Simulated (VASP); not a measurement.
**B16H4CN16: single point with PBE+D3(BJ)**

B16H4CN16, a slab with vacuum:

```
CELL_PARAMETERS angstrom
10.04000 0.00000 0.00000
-5.02000 8.69490 0.00000
0.00000 0.00000 12.00000
ATOMIC_POSITIONS crystal
B 0.99139 0.98912 0.07527
B 0.01144 0.25168 0.04315
B 0.98647 0.49163 0.07482
B 0.00227 0.75623 0.09235
B 0.25193 0.99545 0.07349
B 0.25134 0.23961 0.04868
B 0.24906 0.50614 0.05243
B 0.24635 0.74570 0.05568
B 0.49400 0.99940 0.06687
B 0.49389 0.24275 0.07948
B 0.49680 0.49443 0.08987
B 0.49145 0.74678 0.07519
B 0.74558 0.99420 0.07278
B 0.73461 0.23600 0.07543
B 0.75972 0.50016 0.08268
B 0.73140 0.73605 0.07826
N 0.16861 0.08028 0.05093
N 0.17223 0.33808 0.04827
N 0.16076 0.57863 0.05711
N 0.16047 0.82644 0.06618
N 0.41556 0.07769 0.10137
N 0.40951 0.31900 0.06971
N 0.41012 0.57607 0.08803
N 0.41095 0.82939 0.04883
N 0.66423 0.07480 0.07081
N 0.66010 0.33607 0.07678
N 0.65797 0.58165 0.08085
N 0.65814 0.82489 0.07374
N 0.91909 0.07074 0.05014
N 0.89963 0.32234 0.05941
N 0.91776 0.58626 0.10122
N 0.91171 0.82592 0.07896
C 0.06782 0.17226 0.33755
H 0.01123 0.17252 0.26112
H 0.99916 0.18982 0.39848
H 0.03628 0.05506 0.34208
H 0.19181 0.24169 0.34563
```

The cell was built by a generator and needn't be a form met in nature.

```yaml
Program: VASP 6.6.1
Task: single point
Functional: PBE
Dispersion: D3(BJ)
Potentials_or_basis: VASP PAW PBE potentials, release 64 (B, N, C, H)
Cutoff: 520 eV
k_mesh: 1 × 1 × 1
Occupations: fermi-dirac, width 0.05 eV
Spin: no spin polarisation
```

```yaml
Largest_force: 5.316 eV/Å
Band_gap_on_the_k_mesh: 4.84 eV, direct
Dispersion_energy_per_atom: -0.072 eV
```

Forces in eV/Å, atoms in the order of the input:
```
B    3.045  0.766 -2.798
B   -3.536 -2.242  1.262
B    1.838  0.207 -0.598
B   -0.188 -2.362 -1.336
B   -1.597  0.064 -0.263
B   -2.460  2.267  1.079
B    1.842 -2.361  1.936
B   -1.196 -0.615  0.517
B    2.031 -2.035  1.055
B    0.597  0.901  0.789
B   -1.575 -1.771 -1.919
B    0.917 -0.997 -0.642
B    2.520 -0.645 -1.726
B    0.717  3.001 -0.809
B   -4.683  0.009  0.551
B    2.776  4.082  0.258
N   -0.350 -3.321  1.492
N    0.611 -1.410 -1.242
N   -1.825  0.356 -0.116
N    1.474  1.894  0.738
N   -0.456 -0.038 -2.138
N    0.181  3.337  0.486
N   -0.737  1.613 -0.944
N    0.058  0.880  0.722
N   -2.685 -0.325  0.230
N    2.557 -2.536  0.260
N    3.073 -3.668  0.578
N   -0.992  1.496  0.618
N   -4.170  3.107  1.101
N    3.036  1.389  0.153
N    1.115 -0.763 -0.602
N   -1.953 -0.294  1.248
C   -0.724 -0.163 -0.144
H    0.260  0.800 -0.891
H   -0.006  0.413  0.883
H    0.640 -1.523  0.442
H   -0.156  0.484 -0.228
```

Levels at points of the mesh, in eV from the valence-band top:
```tsv
k point	band 65	band 66	band 67	band 68	band 69	band 70	band 71	band 72
(0.00, 0.00, 0.00)	-0.29	-0.26	-0.17	0.00	4.84	5.01	5.11	5.19
```

Run time: 4.1 min on 1 thread of Intel(R) Xeon(R) Platinum 8375C CPU @ 2.90GHz (Ice Lake), on a shared host, peak memory 1 GiB.
